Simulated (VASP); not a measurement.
# ScAg4 (I4_1/amd) in VASP: single point with r2SCAN

Aim: the single point of ScAg4 with r2SCAN.

All numbers are computed with VASP 6.6.1; they aren't measurements. Logs are shortened: lines on timing, memory, paths and dates and some standing lists are left out, and cuts for length are marked.

## Step 1: The cell of the first run

Symmetry: I4_1/amd, No. 141, tetragonal system. Conventional cell: a = 7.554 Å, b = 7.554 Å, c = 6.828 Å, α = 90.00°, β = 90.00°, γ = 90.00°. Within 3.2 Å of Sc (site symmetry -4m2) lie 8 Ag at 2.39 to 2.67 Å. Ag (site symmetry m) has 2 Sc at 2.39 to 2.67 Å and 8 Ag at 2.90 to 3.23 Å within 3.3 Å.

## Step 2: Single point, r2SCAN

POSCAR reads:

```
ScAg4
1.0
   -3.7769690000      3.7769690000      3.4139220000
    3.7769690000     -3.7769690000      3.4139220000
    3.7769690000      3.7769690000     -3.4139220000
Sc Ag
2 8
Direct
    0.1250000000      0.8750000000      0.2500000000
    0.8750000000      0.1250000000      0.7500000000
    0.3540000000      0.7960000000      0.5580000000
    0.7960000000      0.7380000000      0.4420000000
    0.7380000000      0.7960000000      0.9420000000
    0.7960000000      0.3540000000      0.0580000000
    0.6460000000      0.2040000000      0.4420000000
    0.2040000000      0.6460000000      0.9420000000
    0.2620000000      0.2040000000      0.0580000000
    0.2040000000      0.2620000000      0.5580000000
```

INCAR.step1 reads:

```
SYSTEM = ScAg4
PREC = Accurate
ENCUT = 520
ISMEAR = -5
SIGMA = 0.1
LREAL = .FALSE.
LASPH = .TRUE.
NELM = 100
NBANDS = 66
GGA = PE
ALGO = Normal
EDIFF = 1E-4
LWAVE = .TRUE.
LCHARG = .FALSE.
```

INCAR.step2 reads:

```
SYSTEM = ScAg4
PREC = Accurate
ENCUT = 520
EDIFF = 1E-6
ISMEAR = -5
SIGMA = 0.1
LREAL = .FALSE.
LASPH = .TRUE.
NELM = 100
ALGO = Normal
ISIF = 2
LWAVE = .FALSE.
LCHARG = .FALSE.
METAGGA = R2SCAN
LMIXTAU = .TRUE.
NBANDS = 66
ISTART = 1
```

KPOINTS reads:

```
regular mesh
0
G
  5 5 5
  0 0 0
```

Potentials or basis: VASP PAW PBE potentials, release 64 (Sc_sv, Ag).

Launch:

```
$ cat potpaw_PBE.64/Sc_sv/POTCAR potpaw_PBE.64/Ag/POTCAR > POTCAR
$ cp INCAR.step1 INCAR
$ mpirun -np 1 vasp_std > vasp.out
$ cp INCAR.step2 INCAR
$ mpirun -np 1 vasp_std > vasp.out
```

OUTCAR:

```text
SYSTEM = ScAg4
   PREC = Accurate
   ENCUT = 520
   EDIFF = 1E-6
   ISMEAR = -5
   LREAL = .FALSE.
   LASPH = .TRUE.
   NELM = 100
   ISIF = 2
   METAGGA = R2SCAN
   ISTART = 1

 ion  position               nearest neighbor table
   1  0.125  0.875  0.250-   5 2.39  10 2.39   8 2.39   3 2.39   9 2.67   4 2.67   7 2.67   6 2.67

   2  0.875  0.125  0.750-   4 2.39   9 2.39   7 2.39   6 2.39   5 2.67  10 2.67   8 2.67   3 2.67

   3  0.354  0.796  0.558-   1 2.39   2 2.67   5 2.90   7 2.92   8 3.11  10 3.11   6 3.23   4 3.23
                             6 3.23   4 3.23  10 3.46   8 3.46
   4  0.796  0.738  0.442-   2 2.39   1 2.67   6 2.90  10 2.92   7 3.11   9 3.11   3 3.23   5 3.23
                             5 3.23   3 3.23   7 3.46   9 3.46
   5  0.738  0.796  0.942-   1 2.39   2 2.67   3 2.90   9 2.92   8 3.11  10 3.11   6 3.23   4 3.23
                             4 3.23   6 3.23   8 3.46  10 3.46
   6  0.796  0.354  0.058-   2 2.39   1 2.67   4 2.90   8 2.92   7 3.11   9 3.11   5 3.23   3 3.23
                             3 3.23   5 3.23   9 3.46   7 3.46
   7  0.646  0.204  0.442-   2 2.39   1 2.67   9 2.90   3 2.92   4 3.11   6 3.11  10 3.23   8 3.23
                             8 3.23  10 3.23   4 3.46   6 3.46
   8  0.204  0.646  0.942-   1 2.39   2 2.67  10 2.90   6 2.92   3 3.11   5 3.11   7 3.23   9 3.23
                             7 3.23   9 3.23   5 3.46   3 3.46
   9  0.262  0.204  0.058-   2 2.39   1 2.67   7 2.90   5 2.92   4 3.11   6 3.11   8 3.23  10 3.23
                             8 3.23  10 3.23   6 3.46   4 3.46
  10  0.204  0.262  0.558-   1 2.39   2 2.67   8 2.90   4 2.92   5 3.11   3 3.11   7 3.23   9 3.23
                             9 3.23   7 3.23   3 3.46   5 3.46

  LATTYP: Found a body centered tetragonal cell.
 ALAT       =     7.5539380000
 C/A-ratio  =     0.9038787451

  Lattice vectors:

 A1 = (  -3.7769690000,   3.7769690000,   3.4139220000)
 A2 = (   3.7769690000,  -3.7769690000,   3.4139220000)
 A3 = (   3.7769690000,   3.7769690000,  -3.4139220000)

Analysis of symmetry for initial positions (statically):
=====================================================================
 Subroutine PRICEL returns:
 Original cell was already a primitive cell.

 Routine SETGRP: Setting up the symmetry group for a
 body centered tetragonal supercell.

 Subroutine GETGRP returns: Found 16 space group operations
 (whereof  4 operations were pure point group operations)
 out of a pool of 16 trial point group operations.

The static configuration has the point symmetry C_2h.
 The point group associated with its full space group is D_4h.

Analysis of symmetry for dynamics (positions and initial velocities):
=====================================================================
 Subroutine PRICEL returns:
 Original cell was already a primitive cell.

 Routine SETGRP: Setting up the symmetry group for a
 body centered tetragonal supercell.

 Subroutine GETGRP returns: Found 16 space group operations
 (whereof  4 operations were pure point group operations)
 out of a pool of 16 trial point group operations.

The dynamic configuration has the point symmetry C_2h.
 The point group associated with its full space group is D_4h.

 Subroutine INISYM returns: Found 16 space group operations
 (whereof  4 operations are pure point group operations),
 and found     1 'primitive' translations

----------------------------------------------------------------------------------------

                                     Primitive cell

  volume of cell :     194.8051

  direct lattice vectors                    reciprocal lattice vectors
    -3.776969000  3.776969000  3.413922000     0.000000000  0.132381282  0.146459117
     3.776969000 -3.776969000  3.413922000     0.132381282  0.000000000  0.146459117
     3.776969000  3.776969000 -3.413922000     0.132381282  0.132381282  0.000000000

  length of vectors
     6.339231269  6.339231269  6.339231269     0.197421065  0.197421065  0.187215405

  position of ions in fractional coordinates (direct lattice)
     0.125000000  0.875000000  0.250000000
     0.875000000  0.125000000  0.750000000
     0.354000000  0.796000000  0.558000000
     0.796000000  0.738000000  0.442000000
     0.738000000  0.796000000  0.942000000
     0.796000000  0.354000000  0.058000000
     0.646000000  0.204000000  0.442000000
     0.204000000  0.646000000  0.942000000
     0.262000000  0.204000000  0.058000000
     0.204000000  0.262000000  0.558000000

  ion indices of the primitive-cell ions
   primitive index   ion index
                 1           1
                 2           2
                 3           3
                 4           4
                 5           5
                 6           6
                 7           7
                 8           8
                 9           9
                10          10

----------------------------------------------------------------------------------------

 KPOINTS: regular mesh

Automatic generation of k-mesh.
 Grid dimensions read from file:
 generate k-points for:    5    5    5

 Generating k-lattice:

  Cartesian coordinates                     Fractional coordinates (reciprocal lattice)
     0.000000000  0.026476256  0.029291823     0.200000000 -0.000000000  0.000000000
     0.026476256  0.000000000  0.029291823    -0.000000000  0.200000000  0.000000000
     0.026476256  0.026476256  0.000000000     0.000000000  0.000000000  0.200000000

  Length of vectors
     0.039484213  0.039484213  0.037443081

  Shift w.r.t. Gamma in fractional coordinates (k-lattice)
     0.000000000  0.000000000  0.000000000

 TETIRR: Found    261 inequivalent tetrahedra from      750

 Subroutine IBZKPT returns following result:
 ===========================================

 Found     18 irreducible k-points:

 Following reciprocal coordinates:
            Coordinates               Weight
  0.000000  0.000000  0.000000      1.000000
  0.200000  0.000000  0.000000      8.000000
  0.400000 -0.000000  0.000000      8.000000
  0.200000  0.200000  0.000000      8.000000
  0.400000  0.200000  0.000000     16.000000
 -0.400000  0.200000 -0.000000     16.000000
[... 10 lines left out ...]
 -0.400000  0.400000  0.400000      4.000000
 -0.400000 -0.400000  0.400000      2.000000
   k-points           NKPTS =     18   k-points in BZ     NKDIM =     18   number of bands    NBANDS=     66
   number of dos      NEDOS =    301   number of ions     NIONS =     10
   total plane-waves  NPLWV = 110592
   dimension x,y,z NGX =    48 NGY =   48 NGZ =   48
   dimension x,y,z NGXF=    96 NGYF=   96 NGZF=   96
   ions per type =               2   8
   NGX,Y,Z   is equivalent  to a cutoff of  12.59, 12.59, 12.59 a.u.
   NGXF,Y,Z  is equivalent  to a cutoff of  25.18, 25.18, 25.18 a.u.
 SYSTEM =  ScAg4
   PREC   = accura    normal or accurate (medium, high low for compatibility)
   ISTART =      1    job   : 0-new  1-cont  2-samecut
   ICHARG =      0    charge: 1-file 2-atom 10-const
   ISPIN  =      1    spin polarized calculation?
   LNONCOLLINEAR =      F non collinear calculations
   LSORBIT =      F    spin-orbit coupling
   LASPH  =      T    aspherical Exc in radial PAW
   ENCUT  =  520.0 eV  38.22 Ry    6.18 a.u.  11.79 11.79 11.79*2*pi/ulx,y,z
   NELM   =    100;   NELMIN=  2; NELMDL=  0     # of ELM steps
   EDIFF  = 0.1E-05   stopping-criterion for ELM
   LREAL  =      F    real-space projection
   EDIFFG = 0.1E-04   stopping-criterion for IOM
   NSW    =      0    number of steps for IOM
   IBRION =     -1    ionic relax: 0-MD 1-quasi-New 2-CG
   NFREE  =      0    steps in history (QN), initial steepest desc. (CG)
   ISIF   =      2    stress and relaxation
   ISYM   =      2    0-nonsym 1-usesym 2-fastsym
   POTIM  = 0.5000    time-step for ionic-motion
   TEBEG  =    0.0;   TEEND  =   0.0 temperature during run
   PSTRESS=    0.0 pullay stress
   NELECT =     110.0000    total number of electrons
   NUPDOWN=      -1.0000    fix difference up-down
   EMIN   =  10.00;   EMAX   =-10.00  energy-range for DOS
   EFERMI =   0.00;   METHOD = LEGACY
   ISMEAR =    -5;   SIGMA  =   0.10  broadening in eV -4-tet -1-fermi 0-gaus
   EFERMI_NEDOS =   21; number of points for ismear=-14 and -15
   IALGO  =     38    algorithm
   IMIX   =      4    mixing-type and parameters
     AMIX     =   0.40;   BMIX     =  1.00
     AMIX_MAG =   1.60;   BMIX_MAG =  1.00
  volume/ion in A,a.u.               =      19.48       131.46
  Fermi-wavevector in a.u.,A,eV,Ry     =   1.353128  2.557041 24.911665  1.830956
  Thomas-Fermi vector in A             =   2.480409
   LORBIT       =      0    0 simple, 1 ext, 2 COOP (PROOUT), +10 PAW based schemes
   METAGGA = R2SCAN    functional components
   LHFCALC =     F    Hartree Fock is set to
   AEXX    =    0.0000 exact exchange contribution
   IVDW    =     0    specifies the selected vdW correction
   LEPSILON=     F    determine dielectric tensor
   LRPA    =     F    only Hartree local field effects (RPA)
 non-spin polarized calculation
 Fermi weights with tetrahedron method with Bloechl corrections
  energy-cutoff  :      520.00
  volume of cell :      194.81
 maximum number of plane-waves:      5258
   NGX = 23   NGY = 23   NGZ = 23

 number of electron     109.9999979 magnetization

 Free energy of the ion-electron system (eV)
  ---------------------------------------------------
  ext. energy  EPLUGINS =         0.00000000
  ---------------------------------------------------
  free energy    TOTEN  =      -186.43369040 eV

  energy without entropy =     -186.43369040  energy(sigma->0) =     -186.43369040

 E-fermi :   6.9124     XC(G=0): -11.9133

 val. band max:        6.9922577067   @ k =  -0.2000  -0.2000   0.2000
 cond. band min:       6.8356690505   @ k =  -0.2000  -0.4000   0.2000
 fundamental gap:     -0.1565886561
 Fermi energy:         6.9123502719

 k-point     1 :       0.0000    0.0000    0.0000
  band No.  band energies     occupation
      1     -44.9738      2.00000
      2     -44.9708      2.00000
      3     -22.8416      2.00000
      4     -22.8416      2.00000
      5     -22.8297      2.00000
      6     -22.8297      2.00000
[... 1231 lines left out ...]
     65       9.4562      0.00000
     66      10.8646      0.00000

------------------------ aborting loop because EDIFF is reached ----------------------------------------

  FORCE on cell =-STRESS in cart. coord.  units (eV):
  Direction    XX          YY          ZZ          XY          YZ          ZX
  --------------------------------------------------------------------------------------
  -------------------------------------------------------------------------------------
  Total       20.5375480     20.5375480      6.7932286     -0.0000000     -0.0000000     -0.0000000
  in kB      168.9113166    168.9113166     55.8709921     -0.0000000     -0.0000000     -0.0000000
  external PRESSURE =     131.2312084 kB  Pullay stress =       0.0000000 kB

 VOLUME and BASIS-vectors are now :
 -----------------------------------------------------------------------------
  energy-cutoff  :      520.00
  volume of cell :      194.81
      direct lattice vectors                 reciprocal lattice vectors
    -3.776969000  3.776969000  3.413922000     0.000000000  0.132381282  0.146459117
     3.776969000 -3.776969000  3.413922000     0.132381282  0.000000000  0.146459117
     3.776969000  3.776969000 -3.413922000     0.132381282  0.132381282  0.000000000

 POSITION                                       TOTAL-FORCE (eV/Angst)
 -----------------------------------------------------------------------------------
      3.77697     -1.88848      2.56044         0.000000      0.000000      0.000000
      0.00000      5.66545      0.85348         0.000000      0.000000      0.000000
      3.77697      0.43813      2.02104         0.000000      2.133825     -1.595360
      1.45036      1.88848      3.72800        -2.133825      0.000000     -1.595360
      3.77697      3.33884      2.02104         0.000000     -2.133825     -1.595360
     -1.45036      1.88848      3.72800         2.133825      0.000000     -1.595360
      0.00000      3.33884      1.39288         0.000000     -2.133825      1.595360
      5.22733      1.88848     -0.31408        -2.133825      0.000000      1.595360
      0.00000      0.43813      1.39288        -0.000000      2.133825      1.595360
      2.32661      1.88848     -0.31408         2.133825     -0.000000      1.595360
 -----------------------------------------------------------------------------------
    total drift:                               -0.000000     -0.000000      0.000000

  FREE ENERGIE OF THE ION-ELECTRON SYSTEM (eV)
  ---------------------------------------------------
  free  energy   TOTEN  =      -186.4336904050 eV

  energy  without entropy=     -186.4336904050  energy(sigma->0) =     -186.43369040
```

It took 9.9 min on 1 thread of Intel Xeon Platinum 8488C (Sapphire Rapids), shared host; peak memory 0.46 GiB.

Results:

| Item | Value |
| --- | --- |
| Free energy | -186.4337 eV |
| Pressure | 13.1 GPa |
| Largest force | 2.664 eV/Å |
| Band gap on the k mesh | zero (bands 55 and 56 overlap by 0.83 eV) |

Forces in eV/Å, atoms in the order of the input:
```
Sc   0.000  0.000  0.000
Sc   0.000  0.000  0.000
Ag   0.000  2.134 -1.595
Ag  -2.134  0.000 -1.595
Ag   0.000 -2.134 -1.595
Ag   2.134  0.000 -1.595
Ag   0.000 -2.134  1.595
Ag  -2.134  0.000  1.595
Ag   0.000  2.134  1.595
Ag   2.134  0.000  1.595
```

Stress tensor (GPa, compression positive):
```
16.89  0.00  0.00
 0.00 16.89  0.00
 0.00  0.00  5.59
```

Caveat: the stress differs along the axes, from 6 to 17 GPa; the PAW data sets were made with another functional, which shifts forces and pressure a little; tetrahedron occupations give inexact forces and stress in metals.
